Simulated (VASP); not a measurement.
Output of a VASP run:

### OUTCAR
```
 ion  position               nearest neighbor table
   1  0.750  0.250  0.750-   5 2.04   6 2.04   4 3.33   2 3.33   3 3.33   3 3.33   4 3.33   2 3.33
                             3 3.33   3 3.33   2 3.33   4 3.33   4 3.33   2 3.33
   2  0.250  0.750  0.750-   5 2.04   6 2.04   4 3.33   1 3.33   3 3.33   3 3.33   4 3.33   1 3.33
                             4 3.33   4 3.33   1 3.33   3 3.33   3 3.33   1 3.33
   3  0.750  0.750  0.250-   5 2.04   6 2.04   4 3.33   1 3.33   2 3.33   1 3.33   2 3.33   1 3.33
                             4 3.33   1 3.33   2 3.33   4 3.33   2 3.33   4 3.33
   4  0.250  0.250  0.250-   5 2.04   6 2.04   3 3.33   1 3.33   2 3.33   1 3.33   2 3.33   2 3.33
                             3 3.33   2 3.33   1 3.33   3 3.33   1 3.33   3 3.33
   5  0.000  0.000  0.000-   1 2.04   2 2.04   3 2.04   4 2.04
   6  0.500  0.500  0.500-   1 2.04   2 2.04   3 2.04   4 2.04
  LATTYP: Found a simple cubic cell.
 ALAT       =     4.7055778966
 Subroutine PRICEL returns:
 Original cell was already a primitive cell.
 Subroutine GETGRP returns: Found 48 space group operations
The static configuration has the point symmetry T_d .
 The point group associated with its full space group is O_h .
The dynamic configuration has the point symmetry T_d .
 Subroutine INISYM returns: Found 48 space group operations
 Subroutine IBZKPT returns following result:
 Found     20 irreducible k-points:

 Following reciprocal coordinates:
            Coordinates               Weight
  0.000000  0.000000  0.000000      1.000000
  0.166667  0.000000  0.000000      6.000000
  0.333333  0.000000  0.000000      6.000000
  0.500000  0.000000  0.000000      3.000000
  0.166667  0.166667  0.000000     12.000000
  0.333333  0.166667  0.000000     24.000000
  0.500000  0.166667  0.000000     12.000000
  0.333333  0.333333  0.000000     12.000000
  0.500000  0.333333  0.000000     12.000000
  0.500000  0.500000  0.000000      3.000000
  0.166667  0.166667  0.166667      8.000000
  0.333333  0.166667  0.166667     24.000000
  0.500000  0.166667  0.166667     12.000000
  0.333333  0.333333  0.166667     24.000000
  0.500000  0.333333  0.166667     24.000000
  0.500000  0.500000  0.166667      6.000000
  0.333333  0.333333  0.333333      8.000000
  0.500000  0.333333  0.333333     12.000000
  0.500000  0.500000  0.333333      6.000000
  0.500000  0.500000  0.500000      1.000000
   k-points           NKPTS =     20   k-points in BZ     NKDIM =     20   number of bands    NBANDS=     33
   number of dos      NEDOS =    301   number of ions     NIONS =      6
   total plane-waves  NPLWV =  46656
   dimension x,y,z NGX =    36 NGY =   36 NGZ =   36
   dimension x,y,z NGXF=    72 NGYF=   72 NGZF=   72
   ions per type =               4   2
   PREC   = accura    normal or accurate (medium, high low for compatibility)
   ISTART =      0    job   : 0-new  1-cont  2-samecut
   ICHARG =      2    charge: 1-file 2-atom 10-const
   ISPIN  =      1    spin polarized calculation?
   LNONCOLLINEAR =      F non collinear calculations
   LSORBIT =      F    spin-orbit coupling
   INIWAV =      1    electr: 0-lowe 1-rand  2-diag
   ENCUT  =  520.0 eV  38.22 Ry    6.18 a.u.   8.75  8.75  8.75*2*pi/ulx,y,z
   NELM   =    100;   NELMIN=  2; NELMDL= -5     # of ELM steps
   EDIFF  = 0.1E-05   stopping-criterion for ELM
   LREAL  =      F    real-space projection
   NLSPLINE    = F    spline interpolate recip. space projectors
   LMAXMIX     =    4 max onsite mixed and CHGCAR
   VOSKOWN=      0    Vosko Wilk Nusair interpolation
   EDIFFG = -.2E-01   stopping-criterion for IOM
   NSW    =     60    number of steps for IOM
   NBLOCK =      1;   KBLOCK =     60    inner block; outer block
   IBRION =      2    ionic relax: 0-MD 1-quasi-New 2-CG
   NFREE  =      1    steps in history (QN), initial steepest desc. (CG)
   ISIF   =      3    stress and relaxation
   ISYM   =      2    0-nonsym 1-usesym 2-fastsym
   TEIN   =    0.0    initial temperature
   TEBEG  =    0.0;   TEEND  =   0.0 temperature during run
   SMASS  =  -3.00    Nose mass-parameter (am)
   PSTRESS=    0.0 pullay stress
   NELECT =      56.0000    total number of electrons
   EFERMI =   0.00;   METHOD = LEGACY
   ISMEAR =     1;   SIGMA  =   0.10  broadening in eV -4-tet -1-fermi 0-gaus
   IALGO  =     38    algorithm
...
```

**OSZICAR**
```
       N       E                     dE             d eps       ncg     rms          rms(c)
DAV:   1     0.409663129837E+03    0.40966E+03   -0.29065E+04  1320   0.164E+03
DAV:   2     0.132698291143E+02   -0.39639E+03   -0.38395E+03  1443   0.368E+02
DAV:   3    -0.101217629847E+02   -0.23392E+02   -0.23107E+02  1523   0.873E+01
DAV:   4    -0.104428556120E+02   -0.32109E+00   -0.32033E+00  1392   0.108E+01
DAV:   5    -0.104460542273E+02   -0.31986E-02   -0.31978E-02  1548   0.105E+00    0.221E+01
DAV:   6    -0.657314144046E+01    0.38729E+01   -0.24956E+01  1612   0.376E+01    0.128E+01
DAV:   7    -0.631695434201E+01    0.25619E+00   -0.23170E+00  1444   0.126E+01    0.924E+00
DAV:   8    -0.643153144764E+01   -0.11458E+00   -0.15879E+00  1420   0.680E+00    0.416E+00
DAV:   9    -0.629765754826E+01    0.13387E+00   -0.39559E-01  1688   0.400E+00    0.105E+00
DAV:  10    -0.629521902175E+01    0.24385E-02   -0.48330E-02  1337   0.124E+00    0.193E-01
DAV:  11    -0.629533566420E+01   -0.11664E-03   -0.76320E-04  1545   0.166E-01    0.145E-01
DAV:  12    -0.629537539439E+01   -0.39730E-04   -0.13121E-04  1365   0.932E-02    0.510E-02
DAV:  13    -0.629535139569E+01    0.23999E-04   -0.11955E-04  1915   0.861E-02    0.118E-02
DAV:  14    -0.629535251547E+01   -0.11198E-05   -0.12432E-05  1329   0.230E-02    0.996E-03
DAV:  15    -0.629535209967E+01    0.41580E-06   -0.25856E-06  1111   0.939E-03
   1 F= -.62953521E+01 E0= -.62955361E+01  d E =-.629535E+01
       N       E                     dE             d eps       ncg     rms          rms(c)
DAV:   1    -0.742756691060E+01   -0.11322E+01   -0.18801E+01  1402   0.340E+01    0.773E+00
DAV:   2    -0.634979636094E+01    0.10778E+01   -0.47397E+00  1523   0.143E+01    0.321E+00
DAV:   3    -0.632260257036E+01    0.27194E-01   -0.10231E-01  1752   0.291E+00    0.220E+00
DAV:   4    -0.631708076539E+01    0.55218E-02   -0.17610E-02  1443   0.940E-01    0.110E+00
DAV:   5    -0.631470849201E+01    0.23723E-02   -0.32960E-03  1401   0.520E-01    0.840E-02
DAV:   6    -0.631468532860E+01    0.23163E-04   -0.14315E-03  1465   0.213E-01    0.599E-02
DAV:   7    -0.631467594521E+01    0.93834E-05   -0.91646E-05  1425   0.539E-02    0.132E-02
DAV:   8    -0.631467623192E+01   -0.28671E-06   -0.72693E-06  1358   0.180E-02
   2 F= -.63146762E+01 E0= -.63148340E+01  d E =-.193241E-01
       N       E                     dE             d eps       ncg     rms          rms(c)
DAV:   1    -0.639691861848E+01   -0.82243E-01   -0.13215E+00  1426   0.891E+00    0.197E+00
DAV:   2    -0.631925244460E+01    0.77666E-01   -0.35577E-01  1523   0.396E+00    0.750E-01
DAV:   3    -0.631787346144E+01    0.13790E-02   -0.48418E-03  1600   0.593E-01    0.490E-01
DAV:   4    -0.631748965397E+01    0.38381E-03   -0.92231E-04  1376   0.218E-01    0.198E-01
DAV:   5    -0.631740703631E+01    0.82618E-04   -0.14463E-04  1439   0.117E-01    0.131E-02
DAV:   6    -0.631740829294E+01   -0.12566E-05   -0.46542E-05  1496   0.381E-02    0.113E-02
DAV:   7    -0.631740858147E+01   -0.28852E-06   -0.49688E-06  1184   0.126E-02
   3 F= -.63174086E+01 E0= -.63175726E+01  d E =-.220565E-01
```

### OUTCAR
```
------------------------ aborting loop because EDIFF is reached ----------------------------------------
  FORCE on cell =-STRESS in cart. coord.  units (eV):
  Direction    XX          YY          ZZ          XY          YZ          ZX
  --------------------------------------------------------------------------------------
  Total        0.0046928      0.0046928      0.0046928     -0.0000000      0.0000000      0.0000000
  in kB        0.0701606      0.0701606      0.0701606     -0.0000000      0.0000000      0.0000000
  external PRESSURE =       0.0701606 kB  Pullay stress =       0.0000000 kB
  volume of cell :      107.16
      direct lattice vectors                 reciprocal lattice vectors
     4.749879856  0.000000000 -0.000000000     0.210531641 -0.000000000  0.000000000
     0.000000000  4.749879856  0.000000000    -0.000000000  0.210531641 -0.000000000
    -0.000000000  0.000000000  4.749879856     0.000000000 -0.000000000  0.210531641
  FREE ENERGIE OF THE ION-ELECTRON SYSTEM (eV)
  ---------------------------------------------------
  free  energy   TOTEN  =        -6.3174085815 eV

  energy  without entropy=       -6.3179006162  energy(sigma->0) =       -6.31757259

 reached required accuracy - stopping structural energy minimisation
```
(Selected blocks of OUTCAR.)

**POSCAR**
```
Ag2O
1
    4.7055778966    -0.0000000000     0.0000000000
   -0.0000000000     4.7055778966    -0.0000000000
    0.0000000000    -0.0000000000     4.7055778966
Ag O
4 2
Direct
  0.7500000000   0.2500000000   0.7500000000
  0.2500000000   0.7500000000   0.7500000000
  0.7500000000   0.7500000000   0.2500000000
  0.2500000000   0.2500000000   0.2500000000
  0.0000000000   0.0000000000   0.0000000000
  0.5000000000   0.5000000000   0.5000000000
```

Reconstruct the remaining input files.

One answer among several that fit: the input of the run itself, optB86b-vdW, plane waves, VASP's PBE PAW potentials (set 64).

### KPOINTS
```
Automatic mesh
0
Gamma
6 6 6
0 0 0
```

### INCAR
```
LMAXMIX=4
EDIFF=1E-6   # SCF stop (eV)
LWAVE=.False.
EDIFFG=-0.02   # ionic stop
PREC=Accurate
SYSTEM=Ag2O
NELM=100   # most electronic steps
AGGAC=0.0
GGA=MK
IBRION=2   # conjugate gradients
SIGMA=0.1   # width (eV)
ISIF=3
LREAL=.False.   # projection in real space or not
LASPH=.True.   # aspherical one-centre terms
ALGO=Normal
PARAM1=0.1234
LCHARG=.False.
ENCUT=520
ISMEAR=1   # Methfessel-Paxton
NSW=60   # most ionic steps
LUSE_VDW=.True.
PARAM2=1.0
```

POTCAR, in this order: Ag O (PBE.64 set). Program: vasp_std.

Energy and stress use the plane-wave basis of the starting cell.

The compound is Ag2O in the cuprite structure. This run relaxes it. Symmetry was kept, so distortions that lower it aren't found. The start is the result of an earlier pass.
